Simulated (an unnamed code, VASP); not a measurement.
# Cross-check of BAs between VASP and the unnamed code

Aim: how closely do two programs agree when they are given the same cell, functional and k mesh? The cell is taken from a series of runs on this material, whose earlier steps may have relaxed, scaled, displaced or heated it; both programs get it as it stands.

Calculated with the unnamed code; plane waves, with VASP 6.6.1 beside it; HSE06.

**1. The structure**

The cell holds 4 atoms: 2 B and 2 As. Its edges and angles: a = 3.372 Å, b = 3.372 Å, c = 31.500 Å, α = 90.0°, β = 90.0°, γ = 120.0°. Vacuum lies along c.

As a file:

```xyz
4
Lattice="3.3716 0.0000 0.0000 -1.6858 2.9199 0.0000 0.0000 0.0000 31.5000" Properties=species:S:1:pos:R:3
B     0.0000    1.9466   13.6664
B     0.0000    1.9466   17.8336
As    1.6858    0.9733   13.6764
As    1.6858    0.9733   17.8236
```

**2. VASP: single point, HSE06**

A single point takes one fixed geometry, so differences don't come from the geometry; what else differs is listed under the comparison.

Lines of VASP's logs that name or quote its potential files are left out.

The run reads the wave functions of an earlier VASP run, which isn't shown here.

INCAR

```
SYSTEM = BAs
PREC = Accurate
ENCUT = 420
EDIFF = 1E-06
NELM = 100
ISMEAR = -1
SIGMA = 0.03
LREAL = .FALSE.
ALGO = Normal
LHFCALC = .TRUE.
AEXX = 0.25
GGA = PE
HFSCREEN = 0.208
LASPH = .TRUE.
NBANDS = 14
PRECFOCK = Fast
LORBIT = 11
LWAVE = .FALSE.
LCHARG = .FALSE.
ISIF = 2
LDIPOL = .TRUE.
IDIPOL = 3
DIPOL = 0.5 0.5 0.5
LVHAR = .TRUE.
```

POSCAR

```
BAs
1.0
    3.3716398005      0.0000000000      0.0000000000
   -1.6858199002      2.9199257196      0.0000000000
    0.0000000000      0.0000000000     31.5000000000
B As
2 2
Direct
    0.3333333333      0.6666666667      0.4338538402
    0.3333333333      0.6666666667      0.5661461598
    0.6666666667      0.3333333333      0.4341717856
    0.6666666667      0.3333333333      0.5658282144
```

KPOINTS

```
Automatic mesh
0
Gamma
3 3 1
0 0 0
```

Potentials, in the order of the species: B and As (PBE family, release 64).

On the command line:

```bash
$ export OMP_NUM_THREADS=4
$ mpirun -np 1 vasp_std
```

Numbers of over 12 decimals in the logs are rounded to 6 here.

The log of the run:

```text
[banner, memory and clock lines left out]
running    1 mpi-ranks, on    1 nodes
 distrk:  each k-point on    1 cores,    1 groups
 distr:  one band on    1 cores,    1 groups
 Offloading initialized ...    1 GPUs detected
 POSCAR found type information on POSCAR B As
 POSCAR found :  2 types and       4 ions
 LDA part: xc-table for (Slater+PW92), standard interpolation
 found WAVECAR, reading the header
 POSCAR, INCAR and KPOINTS ok, starting setup
 FFT: planning ... GRIDC
 FFT: planning ... GRID_SOFT
 FFT: planning ... GRID
 reading WAVECAR
 the WAVECAR file was read successfully
 initial charge from wavefunction
 entering main loop
       N       E                     dE             d eps       ncg     rms          rms(c)
DAV:   1    -0.240616793201E+02   -0.24062E+02   -0.85890E-01   108   0.707E+00    0.380E+00
DAV:   2    -0.240709084861E+02   -0.92292E-02   -0.32494E-02    90   0.103E+00    0.258E+00
DAV:   3    -0.240650277350E+02    0.58808E-02   -0.10871E-02    96   0.568E-01    0.156E+00
DAV:   4    -0.240647013578E+02    0.32638E-03   -0.30110E-03   116   0.293E-01    0.951E-01
DAV:   5    -0.240645302255E+02    0.17113E-03   -0.13098E-04   116   0.707E-02    0.562E-01
DAV:   6    -0.240644167172E+02    0.11351E-03   -0.57980E-05   102   0.445E-02    0.319E-01
DAV:   7    -0.240643920230E+02    0.24694E-04   -0.36241E-05   102   0.318E-02    0.175E-01
DAV:   8    -0.240643932430E+02   -0.12200E-05   -0.84891E-06   104   0.161E-02    0.972E-02
DAV:   9    -0.240644004519E+02   -0.72089E-05   -0.27007E-06    96   0.941E-03    0.544E-02
DAV:  10    -0.240644104686E+02   -0.10017E-04   -0.15272E-06    76   0.665E-03    0.306E-02
DAV:  11    -0.240644192705E+02   -0.88019E-05   -0.92500E-07    82   0.488E-03    0.170E-02
DAV:  12    -0.240644275899E+02   -0.83194E-05   -0.59167E-07    68   0.361E-03    0.968E-03
DAV:  13    -0.240644344412E+02   -0.68513E-05   -0.47021E-07    60   0.311E-03    0.550E-03
DAV:  14    -0.240644404076E+02   -0.59663E-05   -0.36316E-07    60   0.250E-03    0.335E-03
DAV:  15    -0.240644453595E+02   -0.49519E-05   -0.26665E-07    60   0.209E-03    0.231E-03
DAV:  16    -0.240644494260E+02   -0.40665E-05   -0.21718E-07    60   0.176E-03    0.184E-03
DAV:  17    -0.240644529764E+02   -0.35504E-05   -0.17088E-07    66   0.153E-03    0.162E-03
DAV:  18    -0.240644557857E+02   -0.28093E-05   -0.14147E-07    60   0.134E-03    0.150E-03
DAV:  19    -0.240644582498E+02   -0.24642E-05   -0.11447E-07    66   0.119E-03    0.140E-03
DAV:  20    -0.240644601826E+02   -0.19327E-05   -0.92976E-08    60   0.105E-03    0.132E-03
DAV:  21    -0.240644618516E+02   -0.16690E-05   -0.76799E-08    66   0.949E-04    0.124E-03
DAV:  22    -0.240644631595E+02   -0.13079E-05   -0.62661E-08    60   0.850E-04    0.118E-03
DAV:  23    -0.240644643293E+02   -0.11698E-05   -0.54197E-08    78   0.782E-04    0.112E-03
DAV:  24    -0.240644651857E+02   -0.85637E-06   -0.43179E-08    60   0.696E-04
   1 F= -.24064465E+02 E0= -.24064456E+02  d E =-.173968E-04
```

Hardware: 1 × NVIDIA H100 80GB HBM3 (shared with other runs) with 1 MPI rank × 4 threads of AMD EPYC 7R13 (Zen 3), shared host.

From OUTCAR (step 2):

```text
ion  position               nearest neighbor table
   1  0.333  0.667  0.434-   3 1.95   3 1.95   3 1.95
   2  0.333  0.667  0.566-   4 1.95   4 1.95   4 1.95
   3  0.667  0.333  0.434-   1 1.95   1 1.95   1 1.95
   4  0.667  0.333  0.566-   2 1.95   2 1.95   2 1.95

  LATTYP: Found a hexagonal cell.
 ALAT       =     3.3716398005
 C/A-ratio  =     9.3426349978

 Subroutine GETGRP returns: Found 12 space group operations
 (whereof 12 operations were pure point group operations)

The static configuration has the point symmetry D_3h.

 Found      3 irreducible k-points:

   k-points           NKPTS =      3   k-points in BZ     NKDIM =      9   number of bands    NBANDS=     14

   dimension x,y,z NGX =    24 NGY =   24 NGZ =  216
   dimension x,y,z NGXF=    48 NGYF=   48 NGZF=  432

   ENCUT  =  420.0 eV  30.87 Ry    5.56 a.u.   5.63  5.63 52.64*2*pi/ulx,y,z

   NELECT =      16.0000    total number of electrons

 k-points in reciprocal lattice and weights: Automatic mesh
   0.00000000  0.00000000  0.00000000       0.111
   0.33333333  0.00000000  0.00000000       0.667
   0.33333333  0.33333333  0.00000000       0.222

  exchange ACFDT corr.  =         0.00000000  see jH, gK, PRB 81, 115126

 dipolmoment           0.000000      0.000000     -0.000000 electrons x Angstroem

 average (electrostatic) potential at core
       1 -33.4854       2 -33.4854       3 -53.7418       4 -53.7418

 E-fermi :  -2.6726

 k-point     1 :       0.0000    0.0000    0.0000
  band No.  band energies     occupation
    ...
      4      -7.4153      2.00000
      5      -5.3076      2.00000
      6      -5.3076      2.00000
      7      -5.2777      2.00000
      8      -5.2777      2.00000
      9       0.7266      0.00000
     10       1.4079      0.00000
     11       1.5134      0.00000
     12       1.6579      0.00000
     13       1.9614      0.00000
    ...

 k-point     2 :       0.3333    0.0000    0.0000
  band No.  band energies     occupation
    ...
      4     -10.6829      2.00000
      5      -7.1134      2.00000
      6      -7.0754      2.00000
      7      -6.2984      2.00000
      8      -5.4925      2.00000
      9       0.1959      0.00000
     10       0.3515      0.00000
     11       0.3562      0.00000
     12       1.0376      0.00000
     13       2.6358      0.00000
    ...

 k-point     3 :       0.3333    0.3333    0.0000
  band No.  band energies     occupation
    ...
      4     -12.2993      2.00000
      5     -10.1047      2.00000
      6     -10.0356      2.00000
      7      -3.7622      2.00000
      8      -2.9638      1.99988
      9      -2.3815      0.00012
     10      -1.7869      0.00000
     11       2.9697      0.00000
     12       4.0726      0.00000
     13       4.3352      0.00000
    ...

  Total        0.1578374      0.1578374      0.4610316      0.0000000      0.0000000      0.0000000
  in kB        0.8154492      0.8154492      2.3818682      0.0000000      0.0000000      0.0000000
  external PRESSURE =       1.3375889 kB  Pullay stress =       0.0000000 kB

  energy-cutoff  :      420.00
  volume of cell :      310.12
      direct lattice vectors                 reciprocal lattice vectors
     3.371639801  0.000000000  0.000000000     0.296591587  0.171237233 -0.000000000
    -1.685819900  2.919925720  0.000000000     0.000000000  0.342474465  0.000000000
     0.000000000  0.000000000 31.500000000     0.000000000 -0.000000000  0.031746032

 POSITION                                       TOTAL-FORCE (eV/Angst)
 -----------------------------------------------------------------------------------
     -0.00000      1.94662     13.66640        -0.000000      0.000000     -0.025914
     -0.00000      1.94662     17.83360        -0.000000      0.000000      0.025914
      1.68582      0.97331     13.67641         0.000000      0.000000     -0.091209
      1.68582      0.97331     17.82359         0.000000     -0.000000      0.091209
 -----------------------------------------------------------------------------------
    total drift:                                0.000000     -0.000000     -0.000001

  FREE ENERGIE OF THE ION-ELECTRON SYSTEM (eV)
  ---------------------------------------------------
  free  energy   TOTEN  =       -24.0644651857 eV

  energy  without entropy=      -24.0644477889  energy(sigma->0) =      -24.06445649

 vacuum level on the upper side and lower side of the slab         1.878         1.878

 total charge
# of ion       s       p       d       tot
------------------------------------------
    1        0.668   1.157   0.000   1.825
    2        0.668   1.157   0.000   1.825
    3        1.161   1.808   0.073   3.043
    4        1.161   1.808   0.073   3.043
--------------------------------------------------
tot          3.658   5.931   0.147   9.736
```

**3. The unnamed code: single point, HSE06**

The unnamed code runs on its PAW soft_1 files.

The same cell, functional, mesh and smearing now go to the unnamed code, which takes its cutoff from its data sets.

input.yaml

```yaml
crystal:
  lattice:
    - [3.3716398005, 0.0, 0.0]
    - [-1.6858199002, 2.9199257196, 0.0]
    - [0.0, 0.0, 31.5]
  atoms:
    - { symbol: B, position: [0.3333333333, 0.6666666667, 0.4338538402] }
    - { symbol: As, position: [0.6666666667, 0.3333333333, 0.4341717856] }
    - { symbol: B, position: [0.3333333333, 0.6666666667, 0.5661461598] }
    - { symbol: As, position: [0.6666666667, 0.3333333333, 0.5658282144] }
  periodic: [true, true, false]
kpoints:
  mp_grid: { grid: [3, 3, 1] }
hamiltonian:
  xc: hse06
  pseudopotentials: { kind: paw, paw: { folder: soft_1 } }
scf:
  occupations: { method: fermi_dirac, width: 0.03 }
  n_extra_bands: 5
output:
  eigenvalues: true
```

On the command line:

```bash
$ dft run input.yaml --threads 4 --pin off --max-ram 17510MiB --backend cpu --events-out ev --progress --plain --runs-dir out
```

The log of the run:

```text
scf.n_extra_bands = 5 over 18 filled bands (N_el = 36.0): the run solves 23 bands
exact exchange: scf.exx.singularity resolves to wigner_seitz, which cuts the screened interaction at the faces of the exchange supercell's Wigner-Seitz cell, so that each pair interacts once, at the shortest of its separations (the periodic images that this leaves out come, for a point-like exchange hole, to about 0.006 eV on a filled level). The cut falls within the interaction's reach, and what an exchange supercel [...]
Engine: dft, aarch64-unknown-linux-gnu
Pseudopotentials: kind: paw
Pseudopotential: B, paw, valence charge 3, recommended cutoff 420 eV (normal), soft_1/B.paw
Pseudopotential: As, paw, valence charge 15, recommended cutoff 420 eV (normal), soft_1/As.paw
Functional definition: HSE06
  parameter a = 0.25
  parameter omega = 0.11/bohr
  exchange = pbe_x - a*pbe_x_sr(omega) + a*exact_x_sr(omega)
  correlation = pbe_c
Crystal: 4 atoms, lattice volume = 310.116 Å³
Basis set: ecut = 420 eV, 6141 PW (Γ)
Bands: 23, of which v1, the nominal top of the filled ones, is band 18 counted from 1 (17 counted from 0)
Symmetry: 12 space group operations
Space group: P-6m2 (ITA 187), of the structure as read, at distance tolerance 6.8e-5 Å
k-points: 3 of 9 (time reversal used)
Non-local potential: B, projectors of the file, l = 0: 2, l = 1: 2, l = 2: 1
Non-local potential: As, projectors of the file, l = 0: 2, l = 1: 2, l = 2: 3, l = 3: 1
PAW form: soft (Blöchl's): semilocal exchange-correlation on the pseudo side does not see the compensation charge
PAW frozen core: B, regenerated for the run's functional, and the local potential with it (the file was generated under x = pbe(κ = 0.804, μ = 0.219515), c = pbe(β = 0.066725))
PAW frozen core: As, regenerated for the run's functional, and the local potential with it (the file was generated under x = pbe(κ = 0.804, μ = 0.219515), c = pbe(β = 0.066725))
PAW one-centre angular grid: B, 110 points (default); XC on 64 Gauss nodes
PAW one-centre angular grid: As, 590 points (default); XC on 64 Gauss nodes
Initial density: superposition of atomic densities (neutral atoms: chi_scale 0, normalization atom)
Initial wavefunctions: pseudopotential atomic-orbital guess
Functional: x = pbe(κ = 0.804, μ = 0.219515), c = pbe(β = 0.066725), warm-up for x = pbe(κ = 0.804, μ = 0.219515) + 0.25 (exact − pbe) at short range (hse, ω = 0.207870 Å⁻¹), c = pbe(β = 0.066725); HSE06 as pw.x's `hse` composes it (authors' and Libxc's form: `xc: wpbeh`)
iter 1 solved again at ethr=1.28e-2 eV; its pass at ethr=1.00e-1 eV (dr2=4.61e0 eV) is discarded
SCF iter   1: F=—  HF=-10023.313670 eV  |F-HF|=—  |Δ(HF+E_count)|=         —  Δρ=3.34e-2  dr2=4.66e0  ethr=1.28e-2  ⟨swp⟩=2.3  Hψ=365  notcnv=0
preconditioner: auto → none  [insulator: Δε(μ)=0.352 eV  Ē_g=10.105 eV  σ=0.030 eV  W_gap=0.99  n_scr=18 (ndim 8)  ℏωp=8.4 eV  f_vac=0.721  D(μ)=0.09/eV (n_scr^D=2)]
SCF iter   2: F=—  HF=-10022.189794 eV  |F-HF|=—  |Δ(HF+E_count)|=    1.12e0  Δρ=1.71e-2  dr2=1.03e0  ethr=1.28e-2  ⟨swp⟩=4.7  Hψ=179  notcnv=0
SCF iter   3: F=—  HF=-10021.932382 eV  |F-HF|=—  |Δ(HF+E_count)|=   2.57e-1  Δρ=7.07e-3  dr2=1.05e-1  ethr=2.86e-3  ⟨swp⟩=5.3  Hψ=167  notcnv=0
SCF iter   4: F=—  HF=-10021.937313 eV  |F-HF|=—  |Δ(HF+E_count)|=   4.93e-3  Δρ=2.51e-3  dr2=4.99e-2  ethr=2.92e-4  ⟨swp⟩=7.3  Hψ=201  notcnv=0  defer=1
iter 5 solved again at ethr=1.04e-5 eV; its pass at ethr=1.39e-4 eV (dr2=3.75e-3 eV) is discarded
SCF iter   5: F=—  HF=-10021.927635 eV  |F-HF|=—  |Δ(HF+E_count)|=   9.68e-3  Δρ=8.83e-4  dr2=3.71e-3  ethr=1.04e-5  ⟨swp⟩=3.7  Hψ=326  notcnv=0
SCF iter   6: F=—  HF=-10021.927749 eV  |F-HF|=—  |Δ(HF+E_count)|=   1.14e-4  Δρ=9.62e-4  dr2=4.01e-3  ethr=1.03e-5  ⟨swp⟩=4.3  Hψ=177  notcnv=0
SCF iter   7: F=—  HF=-10021.927243 eV  |F-HF|=—  |Δ(HF+E_count)|=   5.07e-4  Δρ=2.06e-4  dr2=1.81e-4  ethr=1.03e-5  ⟨swp⟩=2.0  Hψ=127  notcnv=0
SCF iter   8: F=—  HF=-10021.927261 eV  |F-HF|=—  |Δ(HF+E_count)|=   1.79e-5  Δρ=1.11e-4  dr2=5.72e-5  ethr=5.02e-7  ⟨swp⟩=4.3  Hψ=173  notcnv=0
[...]
SCF 1 converged in 14 iterations: F = -10021.927254 eV  dr2 = 2.57e-10
  greatest PAW one-centre occupation: 0.999 electrons in one spin orbital (limit 2), on the As atom at site 1 (counted from 0), in its partial waves of l = 2
Initial density: handed on by an earlier stage of this run
Initial wavefunctions: those handed on with the density
Functional: x = pbe(κ = 0.804, μ = 0.219515) + 0.25 (exact − pbe) at short range (hse, ω = 0.207870 Å⁻¹), c = pbe(β = 0.066725); HSE06 as pw.x's `hse` composes it (authors' and Libxc's form: `xc: wpbeh`)
Exchange kernel: α = 0.2500, screened, ω = 0.2079 Å⁻¹, Wigner–Seitz truncation, v(0) = 932.2799 eV·Å³, q-mesh 3×3×1, nearest image of the exchange supercell L = 10.11 Å, pair-density grid 15×15×135, without the augmentation charges, whose exchange is taken in its separable form by FFT convolution over the k-point mesh (sized by the pseudopotential files, 20×20×216 at the most)
Frozen-core exchange: fock
[...]
preconditioner: auto → none  [insulator: Δε(μ)=0.522 eV  Ē_g=11.205 eV  σ=0.030 eV  W_gap=1.00  n_scr=18 (ndim 8)  ℏωp=8.4 eV  f_vac=0.730  D(μ)=0.00/eV (n_scr^D=0)]
SCF iter   2: F=—  HF=-10024.523617 eV  |F-HF|=—  |Δ(HF+E_count)|=   1.32e-2  Δρ=1.70e-3  dr2=4.88e-3  ethr=1.40e-4  ⟨swp⟩=4.0  Hψ=208  notcnv=0  defer=1
SCF iter   3: F=—  HF=-10024.526048 eV  |F-HF|=—  |Δ(HF+E_count)|=   2.43e-3  Δρ=8.95e-4  dr2=1.73e-3  ethr=1.25e-5  ⟨swp⟩=3.7  Hψ=164  notcnv=0
SCF iter   4: F=—  HF=-10024.525801 eV  |F-HF|=—  |Δ(HF+E_count)|=   2.48e-4  Δρ=3.64e-4  dr2=1.21e-3  ethr=4.70e-6  ⟨swp⟩=3.3  Hψ=166  notcnv=0
SCF iter   5: F=—  HF=-10024.525517 eV  |F-HF|=—  |Δ(HF+E_count)|=   2.84e-4  Δρ=2.07e-4  dr2=2.06e-4  ethr=3.30e-6  ⟨swp⟩=3.3  Hψ=146  notcnv=0
SCF iter   6: F=-10024.525443 eV  HF=-10024.525454 eV  |F-HF|=1.18e-5  |Δ(HF+E_count)|=   6.24e-5  Δρ=5.63e-5  dr2=1.51e-5  ethr=5.69e-7  ⟨swp⟩=3.0  Hψ=144  notcnv=0
SCF 2 stopped early in 6 iterations: F = -10024.525443 eV  dr2 = 1.51e-5
hybrid outer 1: dexx = +2.545e-2 eV, tail = 1.17e-4 eV
Exchange kernel: α = 0.2500, screened, ω = 0.2079 Å⁻¹, Wigner–Seitz truncation, v(0) = 932.2799 eV·Å³, q-mesh 3×3×1, nearest image of the exchange supercell L = 10.11 Å, pair-density grid 15×15×135, without the augmentation charges, whose exchange is taken in its separable form by FFT convolution over the k-point mesh (sized by the pseudopotential files, 20×20×216 at the most)
Frozen-core exchange: fock
SCF iter   1: F=—  HF=-10024.525978 eV  |F-HF|=—  |Δ(HF+E_count)|=         —  Δρ=2.62e-5  dr2=1.50e-6  ethr=1.63e-6  ⟨swp⟩=6.3  Hψ=172  notcnv=0
preconditioner: auto → none  [insulator: Δε(μ)=0.547 eV  Ē_g=11.224 eV  σ=0.030 eV  W_gap=1.00  n_scr=18 (ndim 8)  ℏωp=8.4 eV  f_vac=0.731  D(μ)=0.00/eV (n_scr^D=0)]
SCF iter   2: F=—  HF=-10024.525984 eV  |F-HF|=—  |Δ(HF+E_count)|=   5.26e-6  Δρ=2.84e-5  dr2=2.16e-6  ethr=3.72e-9  ⟨swp⟩=4.7  Hψ=242  notcnv=0
SCF iter   3: F=—  HF=-10024.525984 eV  |F-HF|=—  |Δ(HF+E_count)|=   6.14e-8  Δρ=1.67e-5  dr2=5.61e-7  ethr=3.72e-9  ⟨swp⟩=2.0  Hψ=124  notcnv=0
SCF iter   4: F=—  HF=-10024.525984 eV  |F-HF|=—  |Δ(HF+E_count)|=   9.45e-8  Δρ=5.03e-6  dr2=1.42e-7  ethr=1.54e-9  ⟨swp⟩=4.0  Hψ=158  notcnv=0  defer=1
SCF iter   5: F=-10024.525984 eV  HF=-10024.525984 eV  |F-HF|=2.56e-8  |Δ(HF+E_count)|=   5.07e-8  Δρ=1.15e-6  dr2=2.85e-8  ethr=3.75e-10  ⟨swp⟩=3.7  Hψ=164  notcnv=0  defer=1
SCF 3 converged in 5 iterations: F = -10024.525984 eV  dr2 = 2.85e-8
hybrid outer 2: dexx = +1.888e-6 eV, tail = 8.93e-8 eV, Δε = 3.40e-3 eV (about 1.48e-4 eV left of the loop's levels)
hybrid SCF converged: 2 outer / 11 inner (+14 warm-up), last move |dexx| = 1.89e-6 eV, tail = 8.93e-8 eV
Stability not checked: this state was not tested for a lower state beside it, because the functional holds exact exchange (a hybrid, or Hartree-Fock), whose exchange loop this test does not read (fock_operator; see scf.lower_state_search)
Free energy (F): -10024.525984 eV
Frozen-core exchange: fock
Harris-Foulkes:  -10024.525984 eV  (|F-HF|=2.56e-8)
Internal energy: -10024.525954 eV  (E = F + TS)
E sigma→0 (E₀):  -10024.525969 eV
Entropy (-TS):   -0.000030 eV (-0.007 meV/atom)
Fermi energy:    -4.588115 eV
--- Per-component energies (eV) ---
  E_band       = -1076.068517
  E_kinetic    = 289.204701
  E_local      = -69728.435987  (includes V_loc(G=0)·N_el)
  E_nonlocal   = -772.049383
  E_hartree    = 34840.378317
  E_xc         = -165.746235
  E_vxc        = -178.454975  (∫ρ·V_xc dr)
  E_exx        = -132.788474  (= α·E_x^exact, valence–valence)
  E_paw        = -4089.006766  (= ΣΔE_a)
  E_vpaw       = -101.488275  (= ΣTr[D̂ρ^β])
  E_aug_tail   = 0.000001  (compensation charges beyond the density's cutoff)
  E_ewald      = 29735.463458
  E_core_change = -1.545586  (= ΣΔE_core)
  E_smearing   = -0.000030  (= −TS)
  E_closure    = 0.000000  (closes the sum)
  Σ components = -10024.525984   (vs F -10024.525984, Δ=-3.64e-12)
--- Band table (eV) ---
  k-point 0: bands = [... 14 lower, -7.2147, -7.2147, -7.1847, -7.1847, -1.2063, -0.5437, -0.4098, -0.2670, ... 1 higher]
  k-point 1: bands = [... 14 lower, -9.0284, -8.9903, -8.2139, -7.4059, -1.7226, -1.5656, -1.5656, -0.8806, ... 1 higher]
  k-point 2: bands = [... 14 lower, -12.0270, -11.9579, -5.6631, -4.8614, -4.3149, -3.7190, 1.0517, 2.1668, ... 1 higher]
  the weakly bound empty levels are not read free of the cell's end (exact_exchange)
```

It took 14 s on 4 threads of Arm Neoverse V1, shared host; peak memory 0.88 GiB.

**4. Differences**

Known differences besides the potentials themselves: exact exchange at q = 0 is treated differently, which shows on coarse meshes; VASP keeps PBE cores, the unnamed code makes them for the functional; the unnamed code cuts the interaction across the vacuum, VASP repeats the sheet with a dipole correction (LDIPOL); the data sets hold 36 valence electrons in the unnamed code (on its PAW soft_1 files) and 16 in VASP; VASP takes a coarser grid for exact exchange (PRECFOCK = Fast). Total energies have different zeros and are not compared.

Compared:

```tsv
quantity	unnamed code	VASP	difference
gap on the k mesh (eV)	0.546	0.582	-0.036
```

A gap on the mesh is an upper bound, since the band edges may lie between its points. Where the cell holds vacuum, a pressure given here is an average over it and none of the material.

**5. Summary of results**

- difference in gap on the k mesh (single point, HSE06): -0.036 eV

What this shows: The difference in gap on the k mesh is -0.036 eV (single point, HSE06), within the 0.08 eV picked in this series as the mark of a large difference. The data sets hold unlike numbers of valence electrons (36 in the unnamed code and 16 in VASP), so part of the differences may come from the potentials. Such differences can come from data sets, numerical settings and the points named under the comparisons, not from the functional's error against experiment.

[Lines on the potential files, build, host, timing and source positions are cut from VASP's logs without a mark.]

[Logs are printed without paths, hosts, clocks, repeated set-up lines and the standing remarks that a program may print on its own settings, such as how far it seeks lower states.]

[Hosts, paths, dates, database ids (printed as entryN), source tags and the programs' standing remarks are cut or masked in the printed files.]

[VASP runs that did not converge can be left out without a line of their own.]
